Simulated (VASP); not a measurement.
# CrN: spin-polarised run without U

CrN, F-43m (no. 216), 4 atoms in the cell. LDA; PAW potentials Cr_pv, N (LDA set).

Form of DFT+U: none; U: none; Moments started: antiparallel.

## Input

INCAR:
```
SYSTEM = CrN
PREC = Accurate
ENCUT = 520
EDIFF = 1E-6
NELM = 200
ALGO = Normal
ISMEAR = 0
SIGMA = 0.05
LREAL = .FALSE.
LASPH = .TRUE.
LMAXMIX = 4
LORBIT = 11
LWAVE = .FALSE.
LCHARG = .FALSE.
GGA = CA
VOSKOWN = 1
ISPIN = 2
MAGMOM = 4 -4 0 0
ISIF = 2
AMIX = 0.2
BMIX = 1E-4
AMIX_MAG = 0.8
BMIX_MAG = 1E-4
```

KPOINTS:
```
k-points
0
Gamma
  7 7 5
```

POSCAR:
```
CrN
1.0
    0.0000000000      2.1998582200      2.1998582200
    0.0000000000     -2.1998582200      2.1998582200
    4.3997164400      0.0000000000      0.0000000000
Cr N
2 2
Direct
    0.5000000000      0.0000000000      0.7500000000
    0.0000000000      0.5000000000      0.2500000000
    0.0000000000      0.0000000000      0.0000000000
    0.5000000000      0.5000000000      0.5000000000
```

Commands:
```
cat potpaw_LDA.64/Cr_pv/POTCAR potpaw_LDA.64/N/POTCAR > POTCAR
mpirun -np 4 vasp_std > vasp.out
```

## Result

- Gap (eV): 0.00
- Largest site moment (muB): 1.45

The moments started antiparallel.

Limits: The cell is the same for all forms and was relaxed for none; one set of starting moments was run, so another spin state or magnetic order may lie lower.

VASP 6.6.1 took 19 s on 4 cores (Intel Xeon Platinum 8488C (Sapphire Rapids)), a shared host.
